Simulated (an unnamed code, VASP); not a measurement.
# Te2Mo: VASP beside the unnamed code, part 2 of 2

One calculation is typed for both programs; each brings its own data sets. How far apart do they land? The cell is taken from a series of runs on this material, whose earlier steps may have relaxed, scaled, displaced or heated it; both programs get it as it stands.

VASP 6.6.1 and the unnamed code.

So far: Starting point; the unnamed code: zone-centre phonons, PBEsol.

## Step 3: VASP: zone-centre phonons, PBEsol

Level of this step: PBEsol, no spin polarisation; plane waves and PAW (Mo_sv, Te) (VASP).

The same cell, functional, mesh and smearing now go to VASP, with its own data sets.

Lines of VASP's logs that name or quote its potential files are left out.

File INCAR:

```
SYSTEM = Te2Mo
PREC = Accurate
ENCUT = 500
EDIFF = 1E-08
NELM = 120
ISMEAR = 1
SIGMA = 0.2
LREAL = .FALSE.
ALGO = Normal
GGA = PS
NBANDS = 19
LASPH = .TRUE.
LORBIT = 11
LWAVE = .FALSE.
LCHARG = .FALSE.
ISIF = 2
IBRION = 8
GGA_COMPAT = .FALSE.
NELMDL = -8
KPAR = 2
```

File POSCAR:

```
Te2Mo
1.0
    3.5324909119      0.0000000000      0.0000000000
   -1.7662454559      3.0592268683      0.0000000000
    0.0000000000      0.0000000000     30.4240000000
Mo Te
1 2
Direct
    0.0000000000      0.0000000000      0.3286878780
    0.3333333333      0.6666666667      0.3883959742
    0.6666666667      0.3333333333      0.2689797818
```

File KPOINTS:

```
Automatic mesh
0
Gamma
15 15 1
0 0 0
```

PAW data sets: Mo_sv and Te (PBE family, release 64).

Started as:

```bash
$ mpirun -np 2 vasp_std
```

Numbers of over 12 decimals in the logs are rounded to 6 here.

Output:

```text
[banner, memory and clock lines left out]
running    2 mpi-ranks, on    1 nodes
 distrk:  each k-point on    1 cores,    2 groups
 distr:  one band on    1 cores,    1 groups

 POSCAR found type information on POSCAR MoTe
 POSCAR found :  2 types and       3 ions
|                                                                             |
|               ----> ADVICE to this user running VASP <----                  |
|                                                                             |
|     You enforced a specific xc type in the INCAR file but a different       |
|     [... a line on the potential file left out ...]
|     I HOPE YOU KNOW WHAT YOU ARE DOING!                                     |
|                                                                             |

 LDA part: xc-table for (Slater+PW92), standard interpolation
 POSCAR, INCAR and KPOINTS ok, starting setup
 FFT: planning ... GRIDC
 FFT: planning ... GRID_SOFT
 FFT: planning ... GRID
 WAVECAR not read
 entering main loop
       N       E                     dE             d eps       ncg     rms          rms(c)
DAV:   1     0.129961932602E+03    0.12996E+03   -0.11959E+04  1458   0.964E+02
DAV:   2    -0.856099515416E+01   -0.13852E+03   -0.13675E+03  1474   0.191E+02
DAV:   3    -0.195981553932E+02   -0.11037E+02   -0.10862E+02  1431   0.467E+01
DAV:   4    -0.198246423587E+02   -0.22649E+00   -0.22583E+00  1503   0.695E+00
DAV:   5    -0.198274919304E+02   -0.28496E-02   -0.28485E-02  1426   0.851E-01
DAV:   6    -0.198275620357E+02   -0.70105E-04   -0.70104E-04  1531   0.110E-01
DAV:   7    -0.198275629481E+02   -0.91240E-06   -0.91223E-06  1438   0.128E-02
DAV:   8    -0.198275629745E+02   -0.26436E-07   -0.26260E-07  1561   0.165E-03    0.154E+01
DAV:   9    -0.193901512191E+02    0.43741E+00   -0.55284E+00  1041   0.129E+01    0.621E+00
DAV:  10    -0.194083425630E+02   -0.18191E-01   -0.63258E+00  1099   0.114E+01    0.479E+00
DAV:  11    -0.190632580381E+02    0.34508E+00   -0.17965E+00  1089   0.651E+00    0.139E+00
DAV:  12    -0.190666013611E+02   -0.33433E-02   -0.11874E-01  1237   0.183E+00    0.839E-01
DAV:  13    -0.190598964713E+02    0.67049E-02   -0.36584E-02  1125   0.109E+00    0.198E-01
DAV:  14    -0.190598755271E+02    0.20944E-04   -0.10815E-03  1337   0.195E-01    0.110E-01
[...]
DAV:  24    -0.190605057007E+02   -0.52928E-05   -0.13292E-07  1085   0.912E-04    0.995E-04
DAV:  25    -0.190605080790E+02   -0.23783E-05   -0.28780E-08  1056   0.518E-04    0.606E-04
DAV:  26    -0.190605094351E+02   -0.13561E-05   -0.17165E-08   999   0.583E-04    0.555E-04
DAV:  27    -0.190605099471E+02   -0.51201E-06   -0.17790E-09   982   0.205E-04    0.198E-04
DAV:  28    -0.190605101340E+02   -0.18683E-06    0.84754E-10   903   0.176E-04    0.160E-04
DAV:  29    -0.190605101755E+02   -0.41541E-07    0.26653E-09   822   0.701E-05    0.586E-05
DAV:  30    -0.190605101919E+02   -0.16394E-07    0.28422E-09   707   0.292E-05    0.212E-05
DAV:  31    -0.190605101977E+02   -0.57544E-08    0.28936E-09   697   0.190E-05
   1 F= -.19060510E+02 E0= -.19061585E+02  d E =0.322570E-02
 Linear response reoptimize wavefunctions to high precision
DAV:   1    -0.190605101997E+02   -0.20309E-08    0.29232E-09   782   0.106E-05
DAV:   2    -0.190605101996E+02    0.45475E-10    0.29249E-09   639   0.337E-06
DAV:   3    -0.190605101997E+02   -0.18190E-10    0.29280E-09   627   0.166E-06
 Linear response DOF=           4
 Linear response progress:
  Degree of freedom:   1/  4
       N       E                     dE             d eps       ncg     rms          rms(c)
RMM:   1    -0.783549897462E+00   -0.78355E+00    0.41501E+00  2610   0.212E+01
RMM:   2    -0.581866712191E+00    0.20168E+00   -0.31059E-01  3682   0.378E+00    0.111E-01
RMM:   3    -0.582642745858E+00   -0.77603E-03   -0.56233E-03  4732   0.499E-01    0.574E-02
RMM:   4    -0.582053340364E+00    0.58941E-03   -0.47596E-04  5338   0.133E-01    0.224E-02
RMM:   5    -0.581889160115E+00    0.16418E-03   -0.74421E-05  5460   0.443E-02    0.470E-03
RMM:   6    -0.581926040295E+00   -0.36880E-04   -0.14671E-05  5278   0.156E-02    0.229E-03
RMM:   7    -0.581935256684E+00   -0.92164E-05   -0.41581E-06  5346   0.706E-03    0.115E-03
RMM:   8    -0.581951080251E+00   -0.15824E-04   -0.30788E-06  5067   0.381E-03    0.510E-04
RMM:   9    -0.581952615794E+00   -0.15355E-05   -0.15136E-06  5431   0.177E-03    0.704E-05
RMM:  10    -0.581952829741E+00   -0.21395E-06   -0.64936E-07  5932   0.906E-04    0.906E-05
RMM:  11    -0.581953307455E+00   -0.47771E-06   -0.34271E-07  5662   0.493E-04    0.718E-05
RMM:  12    -0.581954871615E+00   -0.15642E-05   -0.34817E-07  5014   0.373E-04    0.147E-05
RMM:  13    -0.581954837148E+00    0.34467E-07   -0.22034E-07  5929   0.179E-04    0.738E-06
RMM:  14    -0.581954844290E+00   -0.71417E-08   -0.96813E-08  5579   0.990E-05    0.492E-06
 first order change of Fermi-energy   0.51603E-03
 force on displaced ion       1 direction 1 :  -7.423   0.000   0.000
 Linear response progress:
  Degree of freedom:   2/  4
       N       E                     dE             d eps       ncg     rms          rms(c)
RMM:   1    -0.907788179928E+00   -0.90779E+00    0.48508E+00  1069   0.218E+01
RMM:   2    -0.716276150168E+00    0.19151E+00   -0.31448E-01  1573   0.364E+00    0.143E-01
RMM:   3    -0.716401446537E+00   -0.12530E-03   -0.50993E-03  1958   0.493E-01    0.789E-02
RMM:   4    -0.715585641435E+00    0.81581E-03   -0.46820E-04  2272   0.146E-01    0.455E-02
RMM:   5    -0.715256811736E+00    0.32883E-03   -0.81422E-05  2210   0.507E-02    0.149E-02
RMM:   6    -0.715260925829E+00   -0.41141E-05   -0.24617E-05  2154   0.211E-02    0.664E-03
RMM:   7    -0.715275929179E+00   -0.15003E-04   -0.73144E-06  2039   0.109E-02    0.407E-03
RMM:   8    -0.715288929713E+00   -0.13001E-04   -0.49417E-07  2141   0.504E-03    0.243E-03
RMM:   9    -0.715291211875E+00   -0.22822E-05    0.74630E-07  2151   0.234E-03    0.969E-04
RMM:  10    -0.715290244405E+00    0.96747E-06    0.66101E-08  2100   0.154E-03    0.349E-04
RMM:  11    -0.715291931412E+00   -0.16870E-05    0.24490E-07  2138   0.791E-04    0.950E-05
RMM:  12    -0.715292883349E+00   -0.95194E-06    0.13560E-07  2190   0.480E-04    0.565E-05
RMM:  13    -0.715294353073E+00   -0.14697E-05   -0.78812E-08  2185   0.433E-04    0.809E-05
RMM:  14    -0.715294396840E+00   -0.43767E-07   -0.96589E-08  2157   0.216E-04    0.109E-04
RMM:  15    -0.715293571577E+00    0.82526E-06    0.32370E-08  2072   0.222E-04    0.275E-05
RMM:  16    -0.715293726866E+00   -0.15529E-06    0.20483E-08  2005   0.973E-05    0.115E-05
RMM:  17    -0.715293815277E+00   -0.88410E-07    0.43587E-08  2075   0.478E-05    0.298E-06
RMM:  18    -0.715293855049E+00   -0.39772E-07   -0.85666E-09  2238   0.271E-05    0.320E-06
RMM:  19    -0.715293890998E+00   -0.35949E-07   -0.39600E-09  2271   0.185E-05    0.162E-06
RMM:  20    -0.715293899340E+00   -0.83423E-08    0.12366E-09  2083   0.112E-05    0.866E-07
 first order change of Fermi-energy  -0.31633E-02
 force on displaced ion       1 direction 3 :  -0.000   0.000 -16.447
 Linear response progress:
  Degree of freedom:   3/  4
       N       E                     dE             d eps       ncg     rms          rms(c)
RMM:   1    -0.406836025863E-01   -0.40684E-01   -0.94595E-03 10635   0.928E-01
RMM:   2    -0.372835737203E-01    0.34000E-02   -0.41633E-03  7334   0.305E-01    0.704E-02
RMM:   3    -0.373443246076E-01   -0.60751E-04   -0.29011E-04  7340   0.771E-02    0.407E-02
RMM:   4    -0.373510124524E-01   -0.66878E-05   -0.23742E-05  7662   0.244E-02    0.253E-02
RMM:   5    -0.373625621169E-01   -0.11550E-04   -0.97305E-06  7151   0.163E-02    0.274E-03
RMM:   6    -0.373560135519E-01    0.65486E-05    0.50599E-09  7891   0.430E-03    0.859E-04
RMM:   7    -0.373528490428E-01    0.31645E-05    0.71402E-08  7796   0.112E-03    0.607E-04
RMM:   8    -0.373523788747E-01    0.47017E-06   -0.20848E-08  7301   0.458E-04    0.452E-04
RMM:   9    -0.373521067350E-01    0.27214E-06   -0.21502E-08  7296   0.247E-04    0.837E-05
RMM:  10    -0.373520754942E-01    0.31241E-07   -0.11169E-08  8358   0.750E-05    0.422E-05
RMM:  11    -0.373520670897E-01    0.84046E-08   -0.57670E-09  7525   0.210E-05    0.815E-06
 first order change of Fermi-energy   0.15287E-03
 force on displaced ion       2 direction 1 :  -4.831   0.001   0.001
 Linear response progress:
  Degree of freedom:   4/  4
       N       E                     dE             d eps       ncg     rms          rms(c)
RMM:   1    -0.905001031138E-01   -0.90500E-01    0.20115E-02  2499   0.109E+00
RMM:   2    -0.859209217283E-01    0.45792E-02   -0.62673E-03  1773   0.361E-01    0.181E-01
RMM:   3    -0.858703089940E-01    0.50613E-04   -0.10346E-03  1606   0.172E-01    0.168E-01
RMM:   4    -0.858105811578E-01    0.59728E-04   -0.20103E-04  1607   0.818E-02    0.108E-01
RMM:   5    -0.858527037507E-01   -0.42123E-04   -0.10179E-04  1603   0.580E-02    0.921E-02
RMM:   6    -0.858382744917E-01    0.14429E-04   -0.86199E-05  1603   0.565E-02    0.899E-03
RMM:   7    -0.858398372099E-01   -0.15627E-05   -0.82478E-06  1815   0.150E-02    0.844E-03
RMM:   8    -0.858394108967E-01    0.42631E-06   -0.45023E-07  1748   0.309E-03    0.728E-03
RMM:   9    -0.858412107420E-01   -0.17998E-05    0.33504E-09  1696   0.144E-03    0.769E-03
 first order change of Fermi-energy  -0.25102E+00
 force on displaced ion       2 direction 3 :  -0.000   0.000 -10.006
 Linear response finished
```

Parts of OUTCAR (step 3):

```text
ion  position               nearest neighbor table
   1  0.000  0.000  0.329-   3 2.73   2 2.73   3 2.73   2 2.73   3 2.73   2 2.73
   2  0.333  0.667  0.388-   1 2.73   1 2.73   1 2.73
   3  0.667  0.333  0.269-   1 2.73   1 2.73   1 2.73

  LATTYP: Found a hexagonal cell.
 ALAT       =     3.5324909119
 C/A-ratio  =     8.6126194685

 Subroutine GETGRP returns: Found 12 space group operations
 (whereof  6 operations were pure point group operations)

The static configuration has the point symmetry C_3v.
 The point group associated with its full space group is D_3d.

 Found     27 irreducible k-points:

   k-points           NKPTS =     27   k-points in BZ     NKDIM =     27   number of bands    NBANDS=     19

   dimension x,y,z NGX =    28 NGY =   28 NGZ =  224
   dimension x,y,z NGXF=    56 NGYF=   56 NGZF=  448

   ENCUT  =  500.0 eV  36.75 Ry    6.06 a.u.   6.44  6.44 55.47*2*pi/ulx,y,z

   NELECT =      26.0000    total number of electrons

 k-points in reciprocal lattice and weights: Automatic mesh
   0.00000000  0.00000000  0.00000000       0.004
   0.06666667 -0.00000000  0.00000000       0.027
   0.13333333  0.00000000  0.00000000       0.027
   0.20000000 -0.00000000  0.00000000       0.027
   0.26666667  0.00000000  0.00000000       0.027
   0.33333333 -0.00000000  0.00000000       0.027
   0.40000000 -0.00000000  0.00000000       0.027
   0.46666667 -0.00000000  0.00000000       0.027
   0.06666667  0.06666667  0.00000000       0.027
[...]
0.33333333  0.26666667  0.00000000       0.053
   0.33333333  0.33333333  0.00000000       0.009

 average (electrostatic) potential at core
       1 -83.2466       2 -95.9464       3 -95.9464

  Total       -1.5847887     -1.5847887      0.0879351     -0.0000000      0.0000000      0.0000000
  in kB       -7.7227666     -7.7227666      0.4285130     -0.0000000      0.0000000      0.0000000
  external PRESSURE =      -5.0056734 kB  Pullay stress =       0.0000000 kB

  energy-cutoff  :      500.00
  volume of cell :      328.78
      direct lattice vectors                 reciprocal lattice vectors
     3.532490912  0.000000000  0.000000000     0.283086362  0.163439987  0.000000000
    -1.766245456  3.059226868  0.000000000     0.000000000  0.326879974  0.000000000
     0.000000000  0.000000000 30.424000000     0.000000000  0.000000000  0.032868788

 POSITION                                       TOTAL-FORCE (eV/Angst)
 -----------------------------------------------------------------------------------
      0.00000      0.00000     10.00000         0.000000      0.000000      0.000000
     -0.00000      2.03948     11.81656        -0.000000     -0.000000      0.026416
      1.76625      1.01974      8.18344         0.000000      0.000000     -0.026416
 -----------------------------------------------------------------------------------
    total drift:                               -0.000000      0.000000      0.000028

 Eigenvectors and eigenvalues of the dynamical matrix
 ----------------------------------------------------

   1 f  =    7.598826 THz    47.744830 2PiTHz  253.469544 cm-1    31.426204 meV
             X         Y         Z           dx          dy          dz
      0.000000  0.000000 10.000000     0.000000    0.000000   -0.851821
     -0.000000  2.039485 11.816559     0.000000    0.000000    0.370405
      1.766245  1.019742  8.183441    -0.000000   -0.000000    0.370405

   2 f  =    5.102329 THz    32.058877 2PiTHz  170.195369 cm-1    21.101527 meV
             X         Y         Z           dx          dy          dz
      0.000000  0.000000 10.000000     0.774714    0.355236    0.000000
     -0.000000  2.039485 11.816559    -0.336221   -0.154170    0.000000
      1.766245  1.019742  8.183441    -0.336221   -0.154170   -0.000000

   3 f  =    5.102329 THz    32.058877 2PiTHz  170.195369 cm-1    21.101527 meV
             X         Y         Z           dx          dy          dz
      0.000000  0.000000 10.000000     0.355236   -0.774714   -0.000000
     -0.000000  2.039485 11.816559    -0.154170    0.336221    0.000000
      1.766245  1.019742  8.183441    -0.154170    0.336221    0.000000

   4 f  =    4.741860 THz    29.793987 2PiTHz  158.171433 cm-1    19.610749 meV
             X         Y         Z           dx          dy          dz
      0.000000  0.000000 10.000000    -0.000000   -0.000000    0.000000
     -0.000000  2.039485 11.816559     0.000000    0.000000    0.707107
      1.766245  1.019742  8.183441    -0.000000   -0.000000   -0.707107

   5 f  =    3.373657 THz    21.197314 2PiTHz  112.533096 cm-1    13.952319 meV
             X         Y         Z           dx          dy          dz
      0.000000  0.000000 10.000000     0.000000   -0.000000   -0.000000
     -0.000000  2.039485 11.816559     0.642755    0.294730    0.000000
      1.766245  1.019742  8.183441    -0.642755   -0.294730   -0.000000

   6 f  =    3.373657 THz    21.197314 2PiTHz  112.533096 cm-1    13.952319 meV
             X         Y         Z           dx          dy          dz
      0.000000  0.000000 10.000000    -0.000000    0.000000   -0.000000
     -0.000000  2.039485 11.816559     0.294730   -0.642755    0.000000
      1.766245  1.019742  8.183441    -0.294730    0.642755    0.000000

   7 f/i=    0.002300 THz     0.014449 2PiTHz    0.076709 cm-1     0.009511 meV
             X         Y         Z           dx          dy          dz
      0.000000  0.000000 10.000000    -0.266221   -0.450281   -0.000000
     -0.000000  2.039485 11.816559    -0.306710   -0.518764   -0.000000
      1.766245  1.019742  8.183441    -0.306710   -0.518764   -0.000000

   8 f/i=    0.002300 THz     0.014449 2PiTHz    0.076709 cm-1     0.009511 meV
             X         Y         Z           dx          dy          dz
      0.000000  0.000000 10.000000    -0.450281    0.266221    0.000000
     -0.000000  2.039485 11.816559    -0.518764    0.306710    0.000000
      1.766245  1.019742  8.183441    -0.518764    0.306710    0.000000

   9 f/i=    0.010021 THz     0.062963 2PiTHz    0.334262 cm-1     0.041443 meV
             X         Y         Z           dx          dy          dz
      0.000000  0.000000 10.000000     0.000000   -0.000000    0.523832
     -0.000000  2.039485 11.816559     0.000000   -0.000000    0.602329
      1.766245  1.019742  8.183441     0.000000   -0.000000    0.602329

 ELASTIC MODULI CONTR FROM IONIC RELAXATION (kBar)
 Direction    XX          YY          ZZ          XY          YZ          ZX
 --------------------------------------------------------------------------------
 XX        -104.9074    -63.4541   -180.1814     -0.0000     64.1143      0.0000
 YY         -63.4541   -104.9074   -180.1814     -0.0000    -64.1143     -0.0000
 ZZ        -180.1814   -180.1814   -385.6621     -0.0000      0.0000      0.0000
 XY          -0.0000     -0.0000     -0.0000    -20.7267     -0.0000     55.9353
 YZ          64.1143    -64.1143      0.0000     -0.0000   -198.3263     -0.0000
 ZX           0.0000     -0.0000      0.0000     55.9353     -0.0000   -150.9531
 --------------------------------------------------------------------------------
```

## Step 4: Side by side

Known differences besides the potentials themselves: the unnamed code cuts the interaction across the vacuum, VASP repeats the sheet without a dipole correction; the data sets hold 46 valence electrons in the unnamed code (on its PAW soft_1 files) and 26 in VASP; the cutoff is 420 eV in the unnamed code and 500 eV in VASP; the unnamed code makes its cores anew for this functional, VASP keeps those of its PBE data sets. Total energies have different zeros and are not compared.

Both answers:

```
                  quantity  unnamed  VASP  difference
optical mode 1 to 2 (cm⁻¹)   112.4  112.5     -0.14 %
     optical mode 3 (cm⁻¹)   158.5  158.2     +0.20 %
optical mode 4 to 5 (cm⁻¹)   170.3  170.2     +0.04 %
     optical mode 6 (cm⁻¹)   252.3  253.5     -0.45 %
```

Modes are paired by rising frequency, not by their patterns, so a pair may set unlike modes beside each other; they are those without the splitting of longitudinal modes. Where the cell holds vacuum, a pressure given here is an average over it and none of the material.

## Step 5: Results

```json
{"r.m.s. difference of the optical zone-centre modes, each program's sorted by frequency (zone-centre phonons, PBEsol)": "0.49 cm⁻¹"}
```

What this shows: The r.m.s. difference of the optical zone-centre modes, each program's sorted by frequency is 0.49 cm⁻¹ (zone-centre phonons, PBEsol). The data sets hold unlike numbers of valence electrons (46 in the unnamed code and 26 in VASP), so part of the differences may come from the potentials. Such differences can come from data sets, numerical settings and the points named under the comparisons, not from the functional's error against experiment.

[Lines on the potential files, build, host, timing and source positions are cut from VASP's logs without a mark.]

[Logs are printed without paths, hosts, clocks, repeated set-up lines and the standing remarks that a program may print on its own settings, such as how far it seeks lower states.]

[Hosts, paths, dates, database ids (printed as entryN), source tags and the programs' standing remarks are cut or masked in the printed files.]

[VASP runs that did not converge can be left out without a line of their own.]
